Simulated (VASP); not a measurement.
OSZICAR of a VASP run on Mg31O32:

### OSZICAR
```
       N       E                     dE             d eps       ncg     rms          rms(c)
DAV:   1     0.230336820980E+04    0.23034E+04   -0.12215E+05   664   0.124E+03
DAV:   2    -0.139336692565E+03   -0.24427E+04   -0.23413E+04   952   0.324E+02
DAV:   3    -0.404933800850E+03   -0.26560E+03   -0.26338E+03   768   0.115E+02
DAV:   4    -0.410059170592E+03   -0.51254E+01   -0.51149E+01   752   0.173E+01
DAV:   5    -0.410119380510E+03   -0.60210E-01   -0.60194E-01   736   0.187E+00    0.403E+01
RMM:   6    -0.359944766597E+03    0.50175E+02   -0.22547E+02   648   0.310E+01    0.141E+01
RMM:   7    -0.360629310515E+03   -0.68454E+00   -0.17821E+01   648   0.808E+00    0.103E+01
RMM:   8    -0.360658398402E+03   -0.29088E-01   -0.28506E+00   648   0.344E+00    0.899E+00
RMM:   9    -0.360522586598E+03    0.13581E+00   -0.97680E-01   649   0.194E+00    0.700E+00
RMM:  10    -0.360524269471E+03   -0.16829E-02   -0.14111E+00   656   0.315E+00    0.572E+00
RMM:  11    -0.360448332588E+03    0.75937E-01   -0.14858E-01   648   0.912E-01    0.365E+00
RMM:  12    -0.360398562385E+03    0.49770E-01   -0.85796E-02   652   0.550E-01    0.225E+00
RMM:  13    -0.360398480686E+03    0.81699E-04   -0.34899E-02   651   0.403E-01    0.187E+00
RMM:  14    -0.360387743075E+03    0.10738E-01   -0.28277E-02   651   0.352E-01    0.865E-01
RMM:  15    -0.360389364482E+03   -0.16214E-02   -0.79741E-03   649   0.182E-01    0.778E-01
RMM:  16    -0.360390581230E+03   -0.12167E-02   -0.38974E-03   652   0.141E-01    0.615E-01
RMM:  17    -0.360391939976E+03   -0.13587E-02   -0.31051E-03   668   0.107E-01    0.804E-01
RMM:  18    -0.360390821156E+03    0.11188E-02   -0.12955E-03   657   0.864E-02    0.334E-01
RMM:  19    -0.360390854914E+03   -0.33758E-04   -0.88098E-04   661   0.644E-02    0.140E-01
RMM:  20    -0.360391237316E+03   -0.38240E-03   -0.32296E-04   600   0.437E-02    0.111E-01
RMM:  21    -0.360391223642E+03    0.13673E-04   -0.64843E-05   492   0.179E-02    0.920E-02
RMM:  22    -0.360391219335E+03    0.43074E-05   -0.25890E-05   436   0.128E-02
   1 F= -.36039122E+03 E0= -.36037234E+03  d E =-.360391E+03  mag=     2.0000
       N       E                     dE             d eps       ncg     rms          rms(c)
DAV:   1    -0.361043582868E+03   -0.65236E+00   -0.20366E+02   652   0.351E+01    0.261E+00
RMM:   2    -0.361387382639E+03   -0.34380E+00   -0.42473E+00   648   0.490E+00    0.295E+00
RMM:   3    -0.361378430172E+03    0.89525E-02   -0.28679E-01   648   0.137E+00    0.140E+00
RMM:   4    -0.361354895799E+03    0.23534E-01   -0.71694E-02   649   0.558E-01    0.852E-01
RMM:   5    -0.361337861559E+03    0.17034E-01   -0.50916E-02   651   0.440E-01    0.681E-01
RMM:   6    -0.361332244223E+03    0.56173E-02   -0.26798E-02   650   0.311E-01    0.306E-01
RMM:   7    -0.361332096778E+03    0.14744E-03   -0.51390E-03   649   0.146E-01    0.209E-01
RMM:   8    -0.361332139580E+03   -0.42802E-04   -0.13182E-03   649   0.739E-02    0.939E-02
RMM:   9    -0.361332182279E+03   -0.42698E-04   -0.39848E-04   631   0.413E-02    0.747E-02
RMM:  10    -0.361332183093E+03   -0.81441E-06   -0.13461E-04   593   0.249E-02    0.525E-02
RMM:  11    -0.361332197334E+03   -0.14241E-04   -0.62883E-05   523   0.174E-02    0.509E-02
RMM:  12    -0.361332192252E+03    0.50821E-05   -0.23167E-05   435   0.107E-02
   2 F= -.36133219E+03 E0= -.36131158E+03  d E =-.940973E+00  mag=     2.0000
       N       E                     dE             d eps       ncg     rms          rms(c)
DAV:   1    -0.361362727129E+03   -0.30530E-01   -0.47965E+01   736   0.179E+01    0.102E+00
RMM:   2    -0.361422660776E+03   -0.59934E-01   -0.81172E-01   648   0.226E+00    0.529E-01
RMM:   3    -0.361419093759E+03    0.35670E-02   -0.50716E-02   649   0.612E-01    0.321E-01
RMM:   4    -0.361414636626E+03    0.44571E-02   -0.18846E-02   649   0.294E-01    0.224E-01
RMM:   5    -0.361414065218E+03    0.57141E-03   -0.48627E-03   649   0.146E-01    0.149E-01
RMM:   6    -0.361414042482E+03    0.22736E-04   -0.90894E-04   646   0.642E-02    0.482E-02
RMM:   7    -0.361414069634E+03   -0.27151E-04   -0.24465E-04   610   0.318E-02    0.273E-02
RMM:   8    -0.361414079260E+03   -0.96259E-05   -0.49018E-05   500   0.149E-02
   3 F= -.36141408E+03 E0= -.36139497E+03  d E =-.102286E+01  mag=     2.0000
       N       E                     dE             d eps       ncg     rms          rms(c)
DAV:   1    -0.361416788068E+03   -0.27184E-02   -0.17042E+00   752   0.351E+00    0.183E-01
RMM:   2    -0.361418803803E+03   -0.20157E-02   -0.27662E-02   648   0.420E-01    0.987E-02
RMM:   3    -0.361418654012E+03    0.14979E-03   -0.17158E-03   649   0.112E-01    0.584E-02
RMM:   4    -0.361418486874E+03    0.16714E-03   -0.62790E-04   641   0.534E-02    0.397E-02
RMM:   5    -0.361418475529E+03    0.11345E-04   -0.19371E-04   607   0.284E-02    0.436E-02
RMM:   6    -0.361418466999E+03    0.85299E-05   -0.38655E-05   485   0.132E-02
   4 F= -.36141847E+03 E0= -.36139935E+03  d E =-.102725E+01  mag=     2.0000
       N       E                     dE             d eps       ncg     rms          rms(c)
DAV:   1    -0.361445542259E+03   -0.27067E-01   -0.19477E+01   752   0.122E+01    0.647E-01
RMM:   2    -0.361476359791E+03   -0.30818E-01   -0.37601E-01   648   0.155E+00    0.307E-01
RMM:   3    -0.361475498056E+03    0.86174E-03   -0.21019E-02   649   0.401E-01    0.199E-01
RMM:   4    -0.361474200350E+03    0.12977E-02   -0.56524E-03   649   0.173E-01    0.114E-01
RMM:   5    -0.361474073217E+03    0.12713E-03   -0.12468E-03   649   0.801E-02    0.868E-02
RMM:   6    -0.361474063209E+03    0.10008E-04   -0.31913E-04   631   0.390E-02    0.249E-02
RMM:   7    -0.361474071011E+03   -0.78027E-05   -0.86752E-05   585   0.193E-02
   5 F= -.36147407E+03 E0= -.36145483E+03  d E =-.556040E-01  mag=     2.0000
       N       E                     dE             d eps       ncg     rms          rms(c)
DAV:   1    -0.361472930036E+03    0.11332E-02   -0.72296E+00   752   0.738E+00    0.386E-01
RMM:   2    -0.361484299138E+03   -0.11369E-01   -0.13794E-01   648   0.939E-01    0.181E-01
RMM:   3    -0.361483931037E+03    0.36810E-03   -0.77221E-03   649   0.241E-01    0.119E-01
RMM:   4    -0.361483458816E+03    0.47222E-03   -0.20734E-03   649   0.105E-01    0.607E-02
RMM:   5    -0.361483433141E+03    0.25675E-04   -0.44628E-04   638   0.482E-02    0.493E-02
RMM:   6    -0.361483430610E+03    0.25308E-05   -0.10408E-04   602   0.221E-02    0.155E-02
RMM:   7    -0.361483433618E+03   -0.30084E-05   -0.30321E-05   440   0.111E-02
   6 F= -.36148343E+03 E0= -.36146416E+03  d E =-.649666E-01  mag=     2.0000
       N       E                     dE             d eps       ncg     rms          rms(c)
DAV:   1    -0.361486659920E+03   -0.32293E-02   -0.23102E+00   752   0.431E+00    0.230E-01
RMM:   2    -0.361490353574E+03   -0.36937E-02   -0.46793E-02   648   0.570E-01    0.115E-01
RMM:   3    -0.361490192741E+03    0.16083E-03   -0.25068E-03   649   0.143E-01    0.766E-02
RMM:   4    -0.361490002329E+03    0.19041E-03   -0.84853E-04   649   0.668E-02    0.422E-02
RMM:   5    -0.361489986235E+03    0.16095E-04   -0.14689E-04   625   0.281E-02    0.280E-02
RMM:   6    -0.361489985914E+03    0.32080E-06   -0.35529E-05   470   0.129E-02
   7 F= -.36148999E+03 E0= -.36147070E+03  d E =-.655230E-02  mag=     2.0000
       N       E                     dE             d eps       ncg     rms          rms(c)
DAV:   1    -0.361490010214E+03   -0.23979E-04   -0.94566E-02   816   0.871E-01    0.462E-02
RMM:   2    -0.361490166653E+03   -0.15644E-03   -0.19457E-03   648   0.116E-01    0.254E-02
RMM:   3    -0.361490160310E+03    0.63426E-05   -0.10425E-04   620   0.292E-02    0.166E-02
RMM:   4    -0.361490152128E+03    0.81823E-05   -0.32596E-05   470   0.133E-02
   8 F= -.36149015E+03 E0= -.36147087E+03  d E =-.671851E-02  mag=     2.0000
       N       E                     dE             d eps       ncg     rms          rms(c)
DAV:   1    -0.361490715799E+03   -0.55549E-03   -0.16403E-01   720   0.116E+00    0.633E-02
RMM:   2    -0.361490997300E+03   -0.28150E-03   -0.32595E-03   648   0.156E-01    0.302E-02
RMM:   3    -0.361490992956E+03    0.43440E-05   -0.17780E-04   649   0.392E-02    0.193E-02
RMM:   4    -0.361490983314E+03    0.96418E-05   -0.47244E-05   536   0.164E-02
   9 F= -.36149098E+03 E0= -.36147170E+03  d E =-.831186E-03  mag=     2.0000
```

Task: Which electronic solver shows in the log?

Result: It is blocked Davidson (ALGO = Normal, or the opening steps of other solvers) and then RMM-DIIS (ALGO = Fast or VeryFast). The INCAR had ALGO = Fast.

Task: How was spin treated?

Result: Collinear spin (ISPIN = 2): the summary line carries one mag value, 2.00 μB in the cell.

Task: Can the final energy be trusted as converged?

Result: The run converged. It stopped with EDIFF = 1E-5, NELM = 100, NSW = 60 and EDIFFG = -0.03 after 9 ionic steps (PBE GGA, plane waves, VASP's PBE PAW potentials (set 64)).  The cell is charged, with a uniform compensating background. The supercell is sampled at Γ alone, which is coarse: total energies, pressure and levels can be off, energies of defects by several tenths of an eV.

The cell is a supercell with a defect, built from MgO (rock salt): vac_Mg, charge -2. The total moment is imposed (NUPDOWN = 2). At charge -2 the oxygen 2p states can all be filled, which gives a closed-shell ground state without moment. This run is therefore an excited triplet, with one electron raised across the gap, and its energy isn't that of the vacancy's ground state.
